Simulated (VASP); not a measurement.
# Li: Li into a neighbouring Li vacancy, part 3 of 5

Aim: the barrier for one hop in Li: Li into a neighbouring Li vacancy.

VASP 6.6.1; PBEsol; plane waves and PAW (Li).

So far. Step 2 (Relax the host): The run ended after 3 ionic steps, 0.001 eV below its first step, once forces and stress met EDIFFG = -0.02. Step 3 (Relax the start): The run ended after 8 ionic steps, 0.108 eV below its first step, once the forces on the free atoms met EDIFFG = -0.05.

### 4. Relax the end

The end state is relaxed in the same way, so that both ends share their errors.

The input, INCAR:

```
SYSTEM = Li
PREC = Normal
ENCUT = 280
EDIFF = 1E-05
NELM = 120
ISMEAR = 1
SIGMA = 0.15
LREAL = Auto
ALGO = Fast
GGA = PS
LORBIT = 11
LWAVE = .FALSE.
LCHARG = .FALSE.
KPAR = 6
IBRION = 2
NSW = 60
ISIF = 2
EDIFFG = -0.05
POTIM = 0.4
MAXMIX = 40
ISYM = 0
```

The input, POSCAR:

```
Li
1.0
   10.3537268592      0.0000000000      0.0000000000
    0.0000000000     10.3537268592      0.0000000000
    0.0000000000      0.0000000000     10.3537268592
Li
53
Direct
    0.3333303065      0.0017376669     -0.0004571558
    0.6654509597      0.0004472033      0.0013524632
    0.0012819685      0.3371435050      0.0004040429
   -0.0011443418     -0.0002433504      0.3331932899
    0.0002100449     -0.0000580039      0.0003360451
    0.3301057997      0.3349359040     -0.0011102075
    0.3310671760      0.0012319258      0.3358779745
    0.5009523685      0.1669779736      0.1648659232
    0.6722135917      0.3350337039     -0.0022007431
    0.6651606623      0.0001680153      0.3303301033
    0.8336590719      0.1657798912      0.1690354188
    0.0018585668      0.6614293537      0.0000805557
   -0.0031244160      0.3354767895      0.3336580586
    0.1677260059      0.4979425288      0.1701985934
    0.3372354516      0.6646098787      0.0007201564
   -0.0013005992     -0.0000455294      0.6642218717
    0.1702733786      0.1647945302      0.4994280633
    0.3343020336      0.3320824587      0.3328710603
    0.4989112329      0.4997421977      0.1644055627
    0.6658206176      0.6662670175     -0.0006446490
    0.3334428397     -0.0005661772      0.6681216238
    0.4993756916      0.1664027046      0.4987158608
    0.6656496129      0.3308907485      0.3343354554
    0.8311263637      0.4985592504      0.1673606094
    0.6674443062     -0.0007728903      0.6627661083
    0.8341456269      0.1671680581      0.4972717433
    0.0014880093      0.6653123721      0.3311579077
    0.1668515870      0.8329885870      0.1670580697
   -0.0031017779      0.3368339667      0.6655025282
    0.1636925506      0.5011953999      0.4993146349
    0.3339608532      0.6660106547      0.3332179345
    0.5004747524      0.8318910451      0.1679777687
    0.1657589740      0.1649867168      0.8334821346
    0.3341930069      0.3328908272      0.6650005617
    0.5011972222      0.4965996229      0.4980087090
    0.6667430119      0.6640375469      0.3333874090
    0.8332273558      0.8350694034      0.1648995922
    0.4987909542      0.1673102643      0.8285861275
    0.6726549303      0.3319837695      0.6652568651
    0.8349967488      0.4999230580      0.4965627283
    0.8345443511      0.1683189758      0.8324641849
   -0.0005439594      0.6676054293      0.6649112017
    0.1675134894      0.8337183126      0.4986962518
    0.1639775831      0.4995642036      0.8316423050
    0.3352677290      0.6669449923      0.6681773972
    0.5002600454      0.8338411719      0.4984875032
    0.5012904482      0.5034474509      0.8327351186
    0.6655216210      0.6663617780      0.6657369913
    0.8319783057      0.8336002780      0.4994380429
    0.8361127645      0.5000003895      0.8339590249
    0.1685056603      0.8327523718      0.8361086365
    0.4987778426      0.8317719096      0.8326258257
    0.8331117370      0.8306264467      0.8332655417
```

The input, KPOINTS:

```
Automatic mesh
0
Monkhorst-Pack
2 2 2
0 0 0
```

The projector-augmented-wave data sets are Li (PBE family, release 64).

The run is started by

```sh
> mpirun -np 6 vasp_std
```

Output:

```text
[... set-up lines as in an earlier step ...]
 entering main loop
       N       E                     dE             d eps       ncg     rms          rms(c)
DAV:   1    -0.556525154281E+02   -0.55653E+02   -0.89714E+03   424   0.403E+02
DAV:   2    -0.100289667395E+03   -0.44637E+02   -0.41060E+02   500   0.509E+01
DAV:   3    -0.102982114602E+03   -0.26924E+01   -0.25150E+01   536   0.110E+01
DAV:   4    -0.103057437585E+03   -0.75323E-01   -0.74481E-01   504   0.207E+00
DAV:   5    -0.103059099815E+03   -0.16622E-02   -0.16612E-02   504   0.318E-01    0.179E+00
RMM:   6    -0.102591904480E+03    0.46720E+00   -0.48342E-01   424   0.727E-01    0.908E-01
RMM:   7    -0.102529035521E+03    0.62869E-01   -0.97965E-02   424   0.546E-01    0.546E-01
RMM:   8    -0.102506991669E+03    0.22044E-01   -0.61993E-02   424   0.359E-01    0.210E-01
RMM:   9    -0.102505680796E+03    0.13109E-02   -0.89155E-03   431   0.200E-01    0.103E-01
RMM:  10    -0.102505423599E+03    0.25720E-03   -0.26585E-03   436   0.119E-01    0.280E-02
RMM:  11    -0.102505454440E+03   -0.30841E-04   -0.66601E-04   457   0.584E-02    0.854E-03
RMM:  12    -0.102505464446E+03   -0.10006E-04   -0.14429E-04   417   0.298E-02    0.458E-03
RMM:  13    -0.102505465573E+03   -0.11268E-05   -0.24158E-05   313   0.127E-02
   1 F= -.10250547E+03 E0= -.10251072E+03  d E =-.102505E+03
 curvature:   0.00 expect dE= 0.000E+00 dE for cont linesearch  0.000E+00
 trial: gam= 0.00000 g(F)=  0.894E-02 g(S)=  0.000E+00 ort = 0.000E+00 (trialstep = 0.100E+01)
 search vector abs. value=  0.894E-02
 bond charge predicted
       N       E                     dE             d eps       ncg     rms          rms(c)
DAV:   1    -0.102514255667E+03   -0.87912E-02   -0.93296E-03   528   0.234E-01    0.289E-02
RMM:   2    -0.102514179947E+03    0.75720E-04   -0.53918E-04   424   0.522E-02    0.125E-02
RMM:   3    -0.102514164271E+03    0.15676E-04   -0.13278E-04   424   0.302E-02    0.436E-03
RMM:   4    -0.102514163714E+03    0.55737E-06   -0.28502E-05   373   0.157E-02
   2 F= -.10251416E+03 E0= -.10251937E+03  d E =-.869814E-02
[...]
3 F= -.10253733E+03 E0= -.10254245E+03  d E =-.318674E-01
[...]
4 F= -.10257059E+03 E0= -.10257563E+03  d E =-.651267E-01
[...]
5 F= -.10258358E+03 E0= -.10258893E+03  d E =-.781105E-01
[...]
6 F= -.10258737E+03 E0= -.10259256E+03  d E =-.819026E-01
[...]
7 F= -.10259811E+03 E0= -.10260324E+03  d E =-.107447E-01
 ZBRENT: can't locate minimum, use default step
 trial-energy change:   -0.010745  1 .order   -0.010720   -0.011479   -0.009961
 step:  17.6480(harm= 33.3616)  dis= 0.04430  next Energy=  -102.630769 (dE=-0.434E-01)
 bond charge predicted
       N       E                     dE             d eps       ncg     rms          rms(c)
DAV:   1    -0.102623077125E+03   -0.24965E-01   -0.50702E-01   424   0.178E+00    0.133E-01
RMM:   2    -0.102621754954E+03    0.13222E-02   -0.17594E-02   424   0.315E-01    0.167E-02
RMM:   3    -0.102622014832E+03   -0.25988E-03   -0.24235E-03   430   0.165E-01    0.171E-02
RMM:   4    -0.102622080188E+03   -0.65355E-04   -0.65777E-04   457   0.763E-02    0.165E-02
RMM:   5    -0.102622097170E+03   -0.16983E-04   -0.16582E-04   445   0.382E-02    0.164E-02
RMM:   6    -0.102622098743E+03   -0.15731E-05   -0.12431E-05   303   0.866E-03
   8 F= -.10262210E+03 E0= -.10262711E+03  d E =-.347305E-01
 curvature: -15.08 expect dE=-0.161E-01 dE for cont linesearch -0.822E-02
 trial: gam=-0.12560 g(F)=  0.107E-02 g(S)=  0.000E+00 ort = 0.135E-02 (trialstep = 0.706E+01)
 search vector abs. value=  0.779E-03
 reached required accuracy - stopping structural energy minimisation
```

Run time: 1.7 min. Hardware: 6 MPI ranks of AMD EPYC 7R43, shared host; peak memory 1.8 GiB.

From OUTCAR (step 4):

```text
 Found      4 irreducible k-points:

   NELECT =      53.0000    total number of electrons

 E-fermi :   0.4933

 k-point     1 :       0.2500    0.2500    0.2500
  band No.  band energies     occupation
    ...
     22      -0.0134      2.00002
     23       0.0851      2.00081
     24       0.2079      2.02161
     25       0.2087      2.02197
     26       0.2186      2.02650
     27       0.5632      0.29869
     28       0.5642      0.29105
     29       0.5773      0.19750
     30       0.5816      0.17071
     31       0.5873      0.13703
    ...

 k-point     2 :      -0.2500    0.2500    0.2500
  band No.  band energies     occupation
    ...
     22      -0.0140      2.00002
     23       0.0860      2.00084
     24       0.2076      2.02148
     25       0.2084      2.02181
     26       0.2176      2.02601
     27       0.5622      0.30595
     28       0.5678      0.26395
     29       0.5766      0.20222
     30       0.5802      0.17895
     31       0.5860      0.14448
    ...

  Total       -0.9201381     -0.9224568     -0.9402933     -0.0178474     -0.0129089     -0.0028646
  in kB       -1.3282306     -1.3315777     -1.3573250     -0.0257629     -0.0186342     -0.0041351
  external PRESSURE =      -1.3390444 kB  Pullay stress =       0.0000000 kB

 POSITION                                       TOTAL-FORCE (eV/Angst)
 -----------------------------------------------------------------------------------
      3.39329      0.07038      0.05507        -0.019636      0.016189      0.009271
      6.90330     10.35221     10.33168        -0.003671     -0.017062     -0.004759
      0.06325      3.39309      0.06644         0.019461     -0.010987      0.009485
      0.06964      0.05395      3.38479         0.011061      0.022438     -0.022997
      0.06607      0.05546      0.06905         0.021006      0.018880      0.015587
      3.38849      3.39517      0.03799        -0.021741     -0.013463      0.024375
      3.39701      0.06979      3.37726        -0.022447      0.018645     -0.005789
      5.27236      1.74517      1.70891         0.014675     -0.009281      0.002191
      6.91143      3.45912     10.32925         0.013266      0.019512     -0.014571
      6.89725     10.34579      3.44499        -0.009636     -0.012051      0.011020
      8.53211      1.72752      1.71536        -0.006384     -0.002238      0.010171
     10.35126      6.89116      0.00948        -0.016697     -0.003343     -0.020137
      0.06668      3.38968      3.39099         0.005638     -0.019664     -0.020516
      1.73502      5.26550      1.73635         0.000187      0.011537     -0.000828
      3.46156      6.88482     10.34303         0.025271     -0.000586     -0.017404
     10.34118     10.32457      6.89182        -0.011927     -0.009884     -0.000728
      1.71534      1.73221      5.27410         0.010732     -0.015993      0.012659
      3.38706      3.37961      3.39085        -0.013128     -0.018158     -0.016670
      5.19368      5.16303      1.72465        -0.021791     -0.007489     -0.005946
      6.90305      6.89793     10.34303        -0.006013     -0.005913     -0.010383
      3.45466     10.33636      6.90275         0.014782     -0.011566      0.005356
      5.18788      1.71685      5.19118        -0.012450      0.002404     -0.013792
      6.90528      3.45086      3.45992         0.000422      0.010343      0.024708
      8.61298      5.17921      1.73316         0.013395     -0.012466     -0.001178
      6.91454     10.33458      6.90347        -0.006408     -0.010221     -0.004479
      8.61976      1.71327      5.17438         0.017678     -0.000908     -0.011017
     10.34159      6.91194      3.44976        -0.008046     -0.007756      0.010855
      1.74149      8.52697      1.72713         0.005132     -0.015387     -0.000131
     10.33715      3.46466      6.88860        -0.018893      0.020536      0.000944
      1.72694      5.18899      5.17480        -0.007230     -0.007705     -0.008943
      3.47517      6.88764      3.46810         0.011726      0.005651      0.000646
      5.18100      8.61677      1.71927        -0.012773      0.015166     -0.007085
      1.71514      1.73034      8.51961        -0.002289     -0.006662     -0.009598
      3.45781      3.46720      6.89303         0.010913      0.007252     -0.001116
      5.17455      5.15933      5.16828        -0.009378     -0.016202     -0.014940
      6.88634      6.89874      3.45278         0.003262     -0.002481      0.007659
      8.61338      8.61329      1.71882         0.011632      0.022448      0.000891
      5.19220      1.74132      8.60626        -0.016906     -0.011372      0.004388
[...]
-----------------------------------------------------------------------------------
    total drift:                                0.003484     -0.015947     -0.020330

  FREE ENERGIE OF THE ION-ELECTRON SYSTEM (eV)
  ---------------------------------------------------
  free  energy   TOTEN  =      -102.6220987435 eV

  energy  without entropy=     -102.6371425271  energy(sigma->0) =     -102.62711334

 total charge
# of ion       s       p       d       tot
------------------------------------------
    1        0.109   0.087   0.000   0.196
    2        0.114   0.099   0.000   0.213
    3        0.109   0.087   0.000   0.196
    4        0.110   0.087   0.000   0.197
    5        0.109   0.087   0.000   0.196
    6        0.110   0.087   0.000   0.197
    7        0.110   0.087   0.000   0.196
    8        0.118   0.096   0.000   0.215
    9        0.114   0.099   0.000   0.213
   10        0.114   0.099   0.000   0.213
   11        0.118   0.096   0.000   0.214
   12        0.114   0.099   0.000   0.213
   13        0.110   0.087   0.000   0.197
   14        0.118   0.096   0.000   0.215
   15        0.114   0.098   0.000   0.212
   16        0.114   0.099   0.000   0.213
   17        0.118   0.096   0.000   0.214
   18        0.110   0.087   0.000   0.197
   19        0.113   0.099   0.000   0.211
   20        0.115   0.099   0.000   0.214
   21        0.113   0.098   0.000   0.212
   22        0.112   0.098   0.000   0.210
   23        0.114   0.099   0.000   0.214
   24        0.113   0.099   0.000   0.211
   25        0.114   0.099   0.000   0.213
   26        0.113   0.098   0.000   0.211
   27        0.114   0.099   0.000   0.213
   28        0.118   0.096   0.000   0.214
   29        0.114   0.099   0.000   0.213
   30        0.113   0.099   0.000   0.212
   31        0.114   0.099   0.000   0.213
   32        0.113   0.098   0.000   0.211
   33        0.118   0.096   0.000   0.214
   34        0.114   0.099   0.000   0.213
   35        0.114   0.098   0.000   0.211
   36        0.115   0.100   0.000   0.215
   37        0.113   0.099   0.000   0.211
[...]
--------------------------------------------------
tot          6.010   5.110   0.000  11.121

[... 6 parts as in an earlier step ...]

[... 4 further parts left out ...]
```

Relaxation path:

| step | energy less that of the first step (eV) | largest force (eV/Å) |
| --- | --- | --- |
| 1 | 0.0000 | 0.1329 |
| 2 | -0.0087 | 0.1250 |
| 3 | -0.0319 | 0.1083 |
| 4 | -0.0651 | 0.0821 |
| 5 | -0.0781 | 0.0942 |
| 6 | -0.0819 | 0.0612 |
| 7 | -0.0926 | 0.0526 |
| 8 | -0.1166 | 0.0356 |

The atoms that moved most (Å):

| atom | dx | dy | dz | length |
| --- | --- | --- | --- | --- |
| Li13 | 0.099 | -0.084 | -0.064 | 0.144 |
| Li3 | 0.050 | -0.098 | 0.062 | 0.126 |
| Li7 | -0.031 | 0.057 | -0.100 | 0.119 |
| Li4 | 0.081 | 0.056 | -0.065 | 0.119 |
| Li17 | -0.048 | 0.026 | 0.103 | 0.117 |
| Li14 | -0.002 | 0.110 | -0.026 | 0.113 |
| Li33 | -0.001 | 0.022 | -0.110 | 0.112 |
| Li18 | -0.074 | -0.059 | -0.056 | 0.110 |

This step gave:

* free energy (TOTEN): -102.6221 eV
* energy at zero smearing: -102.6271 eV
* Fermi energy: 0.4933 eV

The run ended after 8 ionic steps, 0.117 eV below its first step, once the forces on the free atoms met EDIFFG = -0.05.

(Part 3 of 5 ends here.)

[Lines on the potential files, build, host, timing and source positions are cut from VASP's logs without a mark.]

[Logs are printed without paths, hosts, clocks, repeated set-up lines and the standing remarks that a program may print on its own settings, such as how far it seeks lower states.]

[Hosts, paths, dates, database ids (printed as entryN), source tags and the programs' standing remarks are cut or masked in the printed files.]

[Runs that stopped without an error message from VASP are left out.]
